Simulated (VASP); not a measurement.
Computed with LDA (Ceperley-Alder, Perdew-Zunger), VASP's LDA PAW potentials (set 64) (plane waves; VASP 6.6.1).

VASP ran on this input.

**POSCAR**
```
Be2C
1
    0.0000000000     2.1360671426     2.1360671426
    2.1360671426     0.0000000000     2.1360671426
    2.1360671426     2.1360671426     0.0000000000
Be C
2 1
Direct
  0.2500000000   0.2500000000   0.2500000000
  0.7500000000   0.7500000000   0.7500000000
  0.0000000000   0.0000000000   0.0000000000
```

### INCAR
```
SYSTEM = Be2C
PREC = Accurate
ENCUT = 520
EDIFF = 1E-7
NELM = 100
ALGO = Normal
LREAL = .FALSE.
LASPH = .TRUE.
ISMEAR = -5
LWAVE = .FALSE.
LCHARG = .TRUE.
LORBIT = 11
NEDOS = 601
ISIF = 2
```

File KPOINTS:
```
Automatic mesh
0
Gamma
10 10 10
0 0 0
```

POTCAR, in this order: Be C (LDA.64 set). Program: vasp_std.

Output of the run:

File OSZICAR:
```
       N       E                     dE             d eps       ncg     rms          rms(c)
DAV:   1    -0.496147176071E+00   -0.49615E+00   -0.40983E+03   760   0.913E+02
DAV:   2    -0.203962482725E+02   -0.19900E+02   -0.19153E+02  1104   0.108E+02
DAV:   3    -0.206679215237E+02   -0.27167E+00   -0.27167E+00   888   0.151E+01
DAV:   4    -0.206690015653E+02   -0.10800E-02   -0.10800E-02  1176   0.886E-01
DAV:   5    -0.206690018009E+02   -0.23563E-06   -0.23563E-06   888   0.988E-03    0.561E+00
DAV:   6    -0.195277801235E+02    0.11412E+01   -0.45490E+00   784   0.120E+01    0.221E+00
DAV:   7    -0.194518732141E+02    0.75907E-01   -0.15971E-01  1048   0.294E+00    0.127E+00
DAV:   8    -0.194306731176E+02    0.21200E-01   -0.15060E-02   776   0.113E+00    0.142E-01
DAV:   9    -0.194306771010E+02   -0.39834E-05   -0.77516E-05  1128   0.891E-02    0.102E-01
DAV:  10    -0.194306820626E+02   -0.49616E-05   -0.24687E-05   872   0.405E-02    0.680E-03
DAV:  11    -0.194306816423E+02    0.42028E-06   -0.91076E-07   880   0.716E-03    0.390E-03
DAV:  12    -0.194306815441E+02    0.98213E-07   -0.12237E-06   824   0.675E-03    0.970E-04
DAV:  13    -0.194306815342E+02    0.98874E-08   -0.40164E-08   464   0.148E-03
   1 F= -.19430682E+02 E0= -.19430682E+02  d E =0.000000E+00
```

### OUTCAR
```
------------------------ aborting loop because EDIFF is reached ----------------------------------------
  FORCE on cell =-STRESS in cart. coord.  units (eV):
  Direction    XX          YY          ZZ          XY          YZ          ZX
  --------------------------------------------------------------------------------------
  Total        0.0068628      0.0068628      0.0068628      0.0000000     -0.0000000      0.0000000
  in kB        0.5640741      0.5640741      0.5640741      0.0000000     -0.0000000      0.0000000
  external PRESSURE =       0.5640741 kB  Pullay stress =       0.0000000 kB
  volume of cell :       19.49
      direct lattice vectors                 reciprocal lattice vectors
     0.000000000  2.136067143  2.136067143    -0.234075039  0.234075039  0.234075039
     2.136067143  0.000000000  2.136067143     0.234075039 -0.234075039  0.234075039
     2.136067143  2.136067143  0.000000000     0.234075039  0.234075039 -0.234075039
  FREE ENERGIE OF THE ION-ELECTRON SYSTEM (eV)
  ---------------------------------------------------
  free  energy   TOTEN  =       -19.4306815342 eV

  energy  without entropy=      -19.4306815342  energy(sigma->0) =      -19.43068153

 total charge

# of ion       s       p       d       tot
------------------------------------------
    1        0.437   0.888   0.000   1.325
    2        0.437   0.888   0.000   1.325
    3        0.799   1.731   0.000   2.530
--------------------------------------------------
tot          1.673   3.508   0.000   5.181
```
(Selected blocks of OUTCAR.)

The compound is Be2C in the antifluorite structure. It was relaxed first.
